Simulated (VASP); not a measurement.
OSZICAR of a VASP run on Mg2Sn (antifluorite):

**OSZICAR**
```
       N       E                     dE             d eps       ncg     rms          rms(c)
DAV:   1     0.635493740637E+02    0.63549E+02   -0.87984E+03   520   0.148E+03
DAV:   2    -0.286989002767E+02   -0.92248E+02   -0.90617E+02   525   0.321E+02
DAV:   3    -0.360883253669E+02   -0.73894E+01   -0.73593E+01   653   0.893E+01
DAV:   4    -0.362762562582E+02   -0.18793E+00   -0.18788E+00   591   0.153E+01
DAV:   5    -0.362838913283E+02   -0.76351E-02   -0.76350E-02   761   0.286E+00    0.458E+00
DAV:   6    -0.338824581182E+02    0.24014E+01   -0.98143E-01   560   0.144E+01    0.218E+00
DAV:   7    -0.333386709727E+02    0.54379E+00   -0.67703E-01   610   0.796E+00    0.498E-01
DAV:   8    -0.338384064160E+02   -0.49974E+00   -0.39742E-01   550   0.650E+00    0.622E-01
DAV:   9    -0.338170723279E+02    0.21334E-01   -0.43761E-02   540   0.250E+00    0.206E-01
DAV:  10    -0.338212216526E+02   -0.41493E-02   -0.18782E-02   520   0.147E+00    0.866E-02
DAV:  11    -0.338202182516E+02    0.10034E-02   -0.60508E-03   530   0.114E+00    0.647E-02
DAV:  12    -0.338204320255E+02   -0.21377E-03   -0.19792E-03   545   0.516E-01    0.503E-02
DAV:  13    -0.338204760301E+02   -0.44005E-04   -0.94432E-05   650   0.661E-02    0.656E-02
DAV:  14    -0.338203435279E+02    0.13250E-03   -0.17672E-04   535   0.160E-01    0.539E-02
DAV:  15    -0.338202199417E+02    0.12359E-03   -0.34920E-05   560   0.557E-02    0.462E-02
DAV:  16    -0.338203444352E+02   -0.12449E-03   -0.15227E-04   540   0.155E-01    0.386E-02
DAV:  17    -0.338203502250E+02   -0.57898E-05   -0.68069E-06   580   0.235E-02    0.346E-02
DAV:  18    -0.338203508328E+02   -0.60780E-06   -0.87761E-07   600   0.145E-02    0.308E-02
DAV:  19    -0.338203517223E+02   -0.88954E-06   -0.13698E-06   555   0.134E-02    0.253E-02
DAV:  20    -0.338203516155E+02    0.10675E-06   -0.98225E-08   431   0.465E-03    0.231E-02
DAV:  21    -0.338203503386E+02    0.12770E-05   -0.21930E-07   512   0.632E-03    0.180E-02
DAV:  22    -0.338203497457E+02    0.59290E-06   -0.92608E-07   640   0.142E-02    0.733E-03
DAV:  23    -0.338203489244E+02    0.82126E-06   -0.16450E-07   325   0.592E-03    0.273E-03
DAV:  24    -0.338203488777E+02    0.46707E-07   -0.31760E-08   305   0.239E-03
   1 F= -.33820349E+02 E0= -.33820349E+02  d E =0.000000E+00
       N       E                     dE             ncg
       N       E                     dE             ncg
       N       E                     dE             ncg
```

Q: Which electronic solver shows in the log?

A: It is blocked Davidson (ALGO = Normal, or the opening steps of other solvers). The INCAR had ALGO = Normal.

Q: Can the final energy be trusted as converged?

A: The calculation finished and met its thresholds. It stopped with EDIFF = 1E-7, NELM = 100 (r2SCAN meta-GGA, plane waves, VASP's PBE PAW potentials (set 64)).

The compound is Mg2Sn in the antifluorite structure. It was relaxed first.
